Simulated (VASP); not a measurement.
# C₃NH₃S: training a force field on the fly

C₃NH₃S, molecule in box, 8 atoms in the cell. PBE, machine-learned force field trained on the fly; PAW potentials C, S, N, H (PBE set).

## Input

INCAR.step1:
```
SYSTEM = H3C3SN
ALGO = Fast ; ANDERSEN_PROB = 0.1
EDIFF = 1E-5 ; ENCUT = 400
IBRION = 0 ; ISIF = 2
ISMEAR = 0 ; ISYM = 0
LCHARG = .False. ; LREAL = .False.
LWAVE = .False. ; MDALGO = 1
ML_CTIFOR = 1E-6 ; ML_ICRITERIA = 0
ML_LMLFF = .True. ; ML_MODE = train
ML_NMDINT = 1 ; ML_WTSIF = 1E-10
NELM = 100 ; NELMIN = 4
NSW = 160 ; POTIM = 0.7
PREC = Normal ; RANDOM_SEED = 82962 0 0
SIGMA = 0.05 ; TEBEG = 300
```

INCAR.step2:
```
SYSTEM = H3C3SN
ALGO = Fast ; EDIFF = 1E-5
ENCUT = 400 ; IBRION = 0
ISIF = 2 ; ISMEAR = 0
ISYM = 0 ; LANGEVIN_GAMMA = 10 10 10 10
LCHARG = .False. ; LREAL = .False.
LWAVE = .False. ; MDALGO = 3
ML_CTIFOR = 0.02 ; ML_LMLFF = .True.
ML_MODE = train ; ML_NMDINT = 2
ML_WTSIF = 1E-10 ; NELM = 100
NELMIN = 4 ; NSW = 2000
POTIM = 0.7 ; PREC = Normal
RANDOM_SEED = 375889 0 0 ; SIGMA = 0.05
TEBEG = 180 ; TEEND = 375
```

INCAR.step3:
```
SYSTEM = H3C3SN
ALGO = Fast ; EDIFF = 1E-5
ENCUT = 400 ; ISMEAR = 0
ISYM = 0 ; LCHARG = .False.
LREAL = .False. ; LWAVE = .False.
ML_LMLFF = .True. ; ML_MODE = refit
NELM = 100 ; NELMIN = 4
PREC = Normal ; SIGMA = 0.05
```

INCAR.step4:
```
SYSTEM = H3C3SN
ENCUT = 400 ; IBRION = -1
ISMEAR = 0 ; ISYM = 0
LCHARG = .False. ; LWAVE = .False.
ML_LMLFF = .True. ; ML_MODE = run
NSW = 0 ; NWRITE = 2
PREC = Normal ; SIGMA = 0.05
```

INCAR.step5:
```
SYSTEM = H3C3SN
ALGO = Fast ; EDIFF = 1E-5
ENCUT = 400 ; ISMEAR = 0
ISYM = 0 ; LCHARG = .False.
LREAL = .False. ; LWAVE = .False.
NELM = 100 ; NELMIN = 4
PREC = Normal ; SIGMA = 0.05
```

INCAR.step6:
```
SYSTEM = H3C3SN
EDIFFG = -2E-4 ; ENCUT = 400
IBRION = 2 ; ISIF = 2
ISMEAR = 0 ; ISYM = 0
LCHARG = .False. ; LWAVE = .False.
ML_LMLFF = .True. ; ML_MODE = run
NSW = 300 ; NWRITE = 0
PREC = Normal ; SIGMA = 0.05
```

KPOINTS:
```
k-points
0
Gamma
  1 1 1
```

POSCAR.step1:
```
H3C3SN
1.0
    9.5000000000      0.0000000000      0.0000000000
    0.0000000000     10.0000000000      0.0000000000
    0.0000000000      0.0000000000      9.5000000000
C S N H
3 1 1 3
Direct
    0.4321368400      0.5903700100      0.5568315800
    0.5702842100      0.5589500100      0.5381052600
    0.4028210600      0.4041700100      0.4403368400
    0.5830631600      0.4127100000      0.4468421000
    0.3377368500      0.5023200100      0.5012210500
    0.3942631600      0.6782300000      0.6114526300
    0.6622631500      0.6130600100      0.5725157900
    0.3502526300      0.3217700000      0.3885473700
```

Commands (each step's output is kept before the next begins):
```
cat potpaw_PBE.64/C/POTCAR potpaw_PBE.64/S/POTCAR potpaw_PBE.64/N/POTCAR potpaw_PBE.64/H/POTCAR > POTCAR
cp INCAR.step1 INCAR
cp POSCAR.step1 POSCAR
mpirun -np 4 vasp_gam > vasp.out
cp ML_ABN ../ML_AB
cp CONTCAR POSCAR
cp ../ML_AB ML_AB
cp INCAR.step2 INCAR
mpirun -np 4 vasp_gam > vasp.out
cp ML_ABN ../ML_AB
cp CONTCAR POSCAR
cp ../ML_AB ML_AB
cp INCAR.step3 INCAR
mpirun -np 4 vasp_gam > vasp.out
cp ML_FFN ../ML_FF
cp ../ML_FF ML_FF
rm ML_AB
cp INCAR.step4 INCAR
mpirun -np 4 vasp_gam > vasp.out
cp INCAR.step5 INCAR
mpirun -np 4 vasp_gam > vasp.out
cp INCAR.step6 INCAR
mpirun -np 4 vasp_gam > vasp.out
cp CONTCAR ../POSCAR.min
cp CONTCAR POSCAR
cp INCAR.step5 INCAR
mpirun -np 4 vasp_gam > vasp.out
cp INCAR.step4 INCAR
mpirun -np 4 vasp_gam > vasp.out
```

## Result

- Force error of the fit (eV/Å): 0.032
- Energy error of the fit (eV/atom): 0.0013

The training runs are MD at 180 to 375 K, 1.5 ps in all.

Between the relaxed minimum and a frame of the training run, the force field gives 0.314 eV and DFT 0.267 eV.

So the force field is off by 0.05 eV there.

ML_LOGFILE.step1:
```
# STATUS This line describes the overall status of each step.
# STATUS
# STATUS nstep ..... MD time step or input structure counter
# STATUS state ..... One-word description of step action
# STATUS             - "accurate"  (1) : Errors are low, force field is used
# STATUS             - "threshold" (2) : Errors exceeded threshold, structure is sampled from ab initio
# STATUS             - "learning"  (3) : Stored configurations are used for training force field
# STATUS             - "critical"  (4) : Errors are high, ab initio sampling and learning is enforced
# STATUS             - "predict"   (5) : Force field is used in prediction mode only, no error checking
# STATUS             - "predfast"  (6) : Prediction mode only, no error checking, no error estimates
# STATUS             - "interval"  (7) : Errors exceeded threshold, but too close to last sampling (ML_NMDINT)
# STATUS is ........ Integer representation of above one-word description (integer in parenthesis)
# STATUS doabin .... Perform ab initio calculation (T/F)
# STATUS iff ....... Force field available (T/F, False after startup hints to possible convergence problems)
[... 34 lines left out ...]
BEEF                  157   4.22027599E-06   7.37957851E-03   3.67149512E-03   1.00000000E-06   6.61597293E-02   3.03552467E-02
BEEF                  158   4.92310720E-06   8.49555329E-03   4.21865562E-03   1.00000000E-06   6.65709722E-02   3.13301019E-02
BEEF                  159   5.28595953E-06   8.47295753E-03   4.29121784E-03   1.00000000E-06   6.77436828E-02   3.22362687E-02
BEEF                  160   5.56076108E-06   8.34471965E-03   4.24081801E-03   1.00000000E-06   6.75455048E-02   3.26459041E-02
ERR                   157   9.35789991E-05   1.43562626E-02   1.22761440E+00
ERR                   158   9.42982789E-05   1.44253533E-02   1.22068505E+00
ERR                   159   9.67156262E-05   1.45032454E-02   1.21512452E+00
ERR                   160   9.66743383E-05   1.44771569E-02   1.20011836E+00
```

ML_LOGFILE.step2:
```
# STATUS This line describes the overall status of each step.
# STATUS
# STATUS nstep ..... MD time step or input structure counter
# STATUS state ..... One-word description of step action
# STATUS             - "accurate"  (1) : Errors are low, force field is used
# STATUS             - "threshold" (2) : Errors exceeded threshold, structure is sampled from ab initio
# STATUS             - "learning"  (3) : Stored configurations are used for training force field
# STATUS             - "critical"  (4) : Errors are high, ab initio sampling and learning is enforced
# STATUS             - "predict"   (5) : Force field is used in prediction mode only, no error checking
# STATUS             - "predfast"  (6) : Prediction mode only, no error checking, no error estimates
# STATUS             - "interval"  (7) : Errors exceeded threshold, but too close to last sampling (ML_NMDINT)
# STATUS is ........ Integer representation of above one-word description (integer in parenthesis)
# STATUS doabin .... Perform ab initio calculation (T/F)
# STATUS iff ....... Force field available (T/F, False after startup hints to possible convergence problems)
[... 34 lines left out ...]
BEEF                 1997   1.27202519E-05   5.95596548E-03   3.10276224E-03   8.12995805E-03   6.02741948E-02   2.73143412E-02
BEEF                 1998   1.37718993E-05   7.00112522E-03   3.57663195E-03   8.12995805E-03   6.33839544E-02   2.89617520E-02
BEEF                 1999   1.49357857E-05   8.29807788E-03   4.23352660E-03   8.12995805E-03   6.68704819E-02   3.10732416E-02
BEEF                 2000   1.35153999E-05   8.35084941E-03   4.35530982E-03   8.13782277E-03   7.00949523E-02   3.27123084E-02
ERR                  1905   1.31569532E-04   1.56843711E-02   1.30653087E+00
ERR                  1915   1.31839047E-04   1.55669482E-02   1.30764701E+00
ERR                  1930   1.29389882E-04   1.54758603E-02   1.30632249E+00
ERR                  2000   1.30142111E-04   1.54537714E-02   1.30651506E+00
```

ML_LOGFILE.step3:
```
# STATUS This line describes the overall status of each step.
# STATUS
# STATUS nstep ..... MD time step or input structure counter
# STATUS state ..... One-word description of step action
# STATUS             - "accurate"  (1) : Errors are low, force field is used
# STATUS             - "threshold" (2) : Errors exceeded threshold, structure is sampled from ab initio
# STATUS             - "learning"  (3) : Stored configurations are used for training force field
# STATUS             - "critical"  (4) : Errors are high, ab initio sampling and learning is enforced
# STATUS             - "predict"   (5) : Force field is used in prediction mode only, no error checking
# STATUS             - "predfast"  (6) : Prediction mode only, no error checking, no error estimates
# STATUS             - "interval"  (7) : Errors exceeded threshold, but too close to last sampling (ML_NMDINT)
# STATUS is ........ Integer representation of above one-word description (integer in parenthesis)
# STATUS doabin .... Perform ab initio calculation (T/F)
# STATUS iff ....... Force field available (T/F, False after startup hints to possible convergence problems)
[... 20 lines left out ...]
# BEEF bee_ave_stress ... Bayesian error estimate of stresses (average) (kB)
# BEEF              nstep       bee_energy    bee_max_force    bee_ave_force        threshold   bee_max_stress   bee_ave_stress
# BEEF                  2                3                4                5                6                7                8
# SPRSC This line shows the results of sparsification regarding the number
# SPRSC of reference structures and local reference configurations.
# SPRSC
STATUS                  0  learning  3      T      F         0         0
STATUS                  1  accurate  1      F      T         1         1
SPRSC                   0       407       407 C        465       465 S        120       120 N        131       131 H        380       380
ERR                     0   1.26145373E-03   3.17036809E-02   5.96453124E-01
```

Limits: the nuclei move classically; the refit leaves out ML_WTSIF, which the training sets, so it also fits the stress of the vacuum and its force errors grow; set it there too.

VASP 6.6.1 took 1857 s on 4 cores (Intel Xeon Platinum 8259CL @ 2.50GHz (Skylake/Cascade Lake)), a shared host.
